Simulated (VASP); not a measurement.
# ScB2 (Fm-3m) in VASP: notebook, part 4 of 4

VASP 6.6.1.

## Step 6: Relaxation of cell and atoms, r2SCAN, target pressure 60 GPa, at which the enthalpy is minimised

This run uses another cell than the first one, of 10.61 Å³/atom.

POSCAR

```
ScB2
1.0
    0.0000000000      2.5150000000      2.5150000000
    2.5150000000      0.0000000000      2.5150000000
    2.5150000000      2.5150000000      0.0000000000
Sc B
1 2
Direct
    0.0000000000      0.0000000000      0.0000000000
    0.2500000000      0.2500000000      0.2500000000
    0.7500000000      0.7500000000      0.7500000000
```

INCAR.step1

```
SYSTEM = ScB2
  PREC = Accurate
  ENCUT = 550
  ISMEAR = -1
  SIGMA = 0.1
  LREAL = .False.
  LASPH = .True.
  NELM = 120
  GGA = PE
  ALGO = Normal
  EDIFF = 1E-5
  LWAVE = .True.
  LCHARG = .False.
  GGA_COMPAT = .False.
  IBRION = 2
  ISIF = 3
  EDIFFG = -0.005
  NELMIN = 4
  NSW = 100
```

INCAR.step2

```
SYSTEM = ScB2
  PREC = Accurate
  ENCUT = 550
  EDIFF = 1E-7
  ISMEAR = -1
  SIGMA = 0.1
  LREAL = .False.
  LASPH = .True.
  NELM = 120
  ALGO = Normal
  ISIF = 3
  LWAVE = .False.
  LCHARG = .False.
  METAGGA = R2SCAN
  LMIXTAU = .True.
  IBRION = 2
  NSW = 60
  EDIFFG = -0.02
  PSTRESS = 600.0
  ISTART = 1
  GGA_COMPAT = .False.
  NELMIN = 4
```

KPOINTS

```
regular mesh
0
Gamma
  9 9 9
  0 0 0
```

Potentials or basis: VASP PAW PBE potentials, release 64 (Sc_sv, B).

On the command line:

```bash
$ cat potpaw_PBE.64/Sc_sv/POTCAR potpaw_PBE.64/B/POTCAR > POTCAR
$ cp INCAR.step1 INCAR
$ mpirun -np 1 vasp_std > vasp.out
$ cp INCAR.step2 INCAR
$ mpirun -np 1 vasp_std > vasp.out
```

OUTCAR:

```text
SYSTEM = ScB2
   PREC = Accurate
   ENCUT = 550
   EDIFF = 1E-7
   ISMEAR = -1
   LREAL = .False.
   LASPH = .True.
   NELM = 120
   ISIF = 3
   METAGGA = R2SCAN
   IBRION = 2
   NSW = 60
   EDIFFG = -0.02
   PSTRESS = 600.0
   ISTART = 1
   NELMIN = 4

 ion  position               nearest neighbor table
   1  0.000  0.000  0.000-   3 2.18   3 2.18   3 2.18   2 2.18   3 2.18   2 2.18   2 2.18   2 2.18

   2  0.250  0.250  0.250-   1 2.18   1 2.18   1 2.18   1 2.18
   3  0.750  0.750  0.750-   1 2.18   1 2.18   1 2.18   1 2.18

  LATTYP: Found a face centered cubic cell.
 ALAT       =     5.0300000000

  Lattice vectors:

 A1 = (   0.0000000000,   2.5150000000,   2.5150000000)
 A2 = (   2.5150000000,   0.0000000000,   2.5150000000)
 A3 = (   2.5150000000,   2.5150000000,   0.0000000000)

Analysis of symmetry for initial positions (statically):
=====================================================================
 Subroutine PRICEL returns:
 Original cell was already a primitive cell.

 Routine SETGRP: Setting up the symmetry group for a
 face centered cubic supercell.

 Subroutine GETGRP returns: Found 48 space group operations
 (whereof 48 operations were pure point group operations)
 out of a pool of 48 trial point group operations.

The static configuration has the point symmetry O_h .

[... 277 lines left out ...]
--------------------------------------- Ionic step        4  -------------------------------------------

 number of electron      16.9999998 magnetization

 Free energy of the ion-electron system (eV)
  ---------------------------------------------------
  ext. energy  EPLUGINS =         0.00000000
  ---------------------------------------------------
  free energy    TOTEN  =       -21.52644380 eV

  energy without entropy =      -21.49746129  energy(sigma->0) =      -21.51195255

 E-fermi :   6.0493     XC(G=0): -12.9257

 val. band max:        6.0300844142   @ k =  -0.3333   0.4444   0.1111
 cond. band min:       6.1239965889   @ k =   0.3333   0.2222   0.1111
 fundamental gap:      0.0939121747
 Fermi energy:         6.0492740166

 k-point     1 :       0.0000    0.0000    0.0000
  band No.  band energies     occupation
      1     -42.8258      2.00000
      2     -20.6407      2.00000
      3     -20.6407      2.00000
      4     -20.6407      2.00000
      5      -5.1945      2.00000
      6       2.7229      2.00000
      7       2.7229      2.00000
      8       2.7229      2.00000
      9       8.2156      0.00000
     10       9.9375      0.00000
     11       9.9375      0.00000
     12      12.4201      0.00000
[... 331 lines left out ...]
 k-point    24 :       0.4444    0.4444    0.0000
  band No.  band energies     occupation
      1     -42.7532      2.00000
      2     -21.1463      2.00000
      3     -20.8490      2.00000
      4     -20.8490      2.00000
      5      -0.5345      2.00000
      6       0.4595      2.00000
      7       1.3776      2.00000
      8       5.0210      1.99993
      9       5.0210      1.99993
     10       9.1146      0.00000
     11       9.1146      0.00000
     12      11.5942      0.00000

 [... further k-points ...]

------------------------ aborting loop because EDIFF is reached ----------------------------------------

  FORCE on cell =-STRESS in cart. coord.  units (eV):
  Direction    XX          YY          ZZ          XY          YZ          ZX
  --------------------------------------------------------------------------------------
  -------------------------------------------------------------------------------------
  Total       10.7367210     10.7367210     10.7367210     -0.0000000     -0.0000000      0.0000000
  in kB      599.0785309    599.0785309    599.0785309     -0.0000000     -0.0000000      0.0000000
  external PRESSURE =      -0.9214691 kB  Pullay stress =     600.0000000 kB
[... 22 lines left out ...]
  energy  without entropy=      -21.4974612906  energy(sigma->0) =      -21.51195255

  enthalpy is  TOTEN    =       -10.7732081935 eV   P V=       10.7532356097

 reached required accuracy - stopping structural energy minimisation
```

OUTCAR.step1:

```text
SYSTEM = ScB2
   PREC = Accurate
   ENCUT = 550
   ISMEAR = -1
   LREAL = .False.
   LASPH = .True.
   NELM = 120
   GGA = PE
[... 804 lines left out ...]
  -------------------------------------------------------------------------------------
  Total        0.0030349      0.0030349      0.0030349      0.0000000     -0.0000000      0.0000000
  in kB        0.1230264      0.1230264      0.1230264      0.0000000     -0.0000000      0.0000000
  external PRESSURE =       0.1230264 kB  Pullay stress =       0.0000000 kB
[... 18 lines left out ...]
  FREE ENERGIE OF THE ION-ELECTRON SYSTEM (eV)
  ---------------------------------------------------
  free  energy   TOTEN  =       -16.7518891991 eV

  energy  without entropy=      -16.7138474887  energy(sigma->0) =      -16.73286834

 reached required accuracy - stopping structural energy minimisation
```

OSZICAR.step1:

```text
N       E                     dE             d eps       ncg     rms          rms(c)
DAV:   1     0.124748066881E+03    0.12475E+03   -0.79276E+03   848   0.149E+03
DAV:   2    -0.927106603170E+01   -0.13402E+03   -0.13060E+03   856   0.429E+02
DAV:   3    -0.170453266062E+02   -0.77743E+01   -0.73038E+01  1368   0.939E+01
[... 53 lines left out ...]
       N       E                     dE             d eps       ncg     rms          rms(c)
DAV:   1    -0.167519327550E+02   -0.51398E-04   -0.13151E-03   920   0.654E-01    0.595E-02
DAV:   2    -0.167518936383E+02    0.39117E-04   -0.12954E-04  1300   0.207E-01    0.133E-02
DAV:   3    -0.167518900663E+02    0.35721E-05   -0.55270E-06   424   0.451E-02    0.767E-03
DAV:   4    -0.167518891991E+02    0.86721E-06   -0.29284E-06   440   0.186E-02
   7 F= -.16751889E+02 E0= -.16732868E+02  d E =-.604928E-04
```

Run time: 5.2 min. Hardware: 1 thread of Intel Xeon Platinum 8259CL at 2.50GHz (Skylake/Cascade Lake), shared host; peak memory 0.18 GiB.

What came out:

```
Free energy                                                : -21.5264 eV
Relaxed volume                                             : 9.57 Å³/atom
Relaxed cell                                               : a = 3.437 Å, b = 3.437 Å, c = 3.437 Å, α = 60.00°, β = 60.00°, γ = 60.00°
Space group after relaxing (to 0.1 Å)                      : Fm-3m (No. 225)
Energy change on relaxing (the run minimises the enthalpy) : +298.5 meV/atom
Ionic steps                                                : 4
Pressure after relaxing                                    : 59.9 GPa
Band gap on the k mesh                                     : zero (an odd number of electrons rules out a gap without spin polarisation)
```

Step by step:
```tsv
step	energy change (eV)	largest force (eV/Å)	pressure (GPa)	volume (Å³)
1	0.0000	0.0000	34.31	31.82
2	3.0684	0.0000	114.94	24.61
3	0.8534	0.0000	58.77	28.83
4	0.8954	0.0000	59.91	28.71
```

Final structure:
```
Sc B
1.0
     0.00000    2.43047    2.43047
     2.43047    0.00000    2.43047
     2.43047    2.43047    0.00000
Sc B
1 2
Direct
  0.00000 0.00000 0.00000
  0.25000 0.25000 0.25000
  0.75000 0.75000 0.75000
```

Caveat: the cell is relaxed towards a set pressure, so the run minimises the enthalpy, not the energy; the PAW data sets were made with another functional, which shifts forces and pressure a little; an odd number of electrons without spin polarisation forces a metal; a magnetic or distorted state may lie lower.

## Step 7: Summary

```tsv
task	cell	gap on the mesh (eV)	pressure (GPa)
single point	a = 3.828 Å, angles 60.0°, 3 atoms	none	0.5
relaxation of cell and atoms	relaxed from a = 3.557 Å, angles 60.0°, 3 atoms	none	0.2
relaxation of cell and atoms	relaxed to 20 GPa from a = 3.557 Å, angles 60.0°, 3 atoms	none	19.9
relaxation of cell and atoms	relaxed to 40 GPa from a = 3.557 Å, angles 60.0°, 3 atoms	none	40.0
relaxation of cell and atoms	relaxed to 60 GPa from a = 3.557 Å, angles 60.0°, 3 atoms	none	59.9
```

Alike in all rows: level r2SCAN; potentials or basis VASP PAW PBE potentials, release 64 (Sc_sv, B); no spin polarisation; k mesh 9 × 9 × 9; cutoff (eV) 550; smearing fermi-dirac 0.1 eV.

Caveats: the PAW data sets were made with another functional, which shifts forces and pressure a little; an odd number of electrons without spin polarisation forces a metal; a magnetic or distorted state may lie lower; the cell is relaxed towards a set pressure, so the run minimises the enthalpy, not the energy (at least some runs); the volume moved by over 15 % at a fixed basis, so the end points are rough (at least some runs).

Absolute energies hang on the potentials; compare differences alone.

The gap in the log of VASP goes by the Fermi energy; the results here count the filled bands.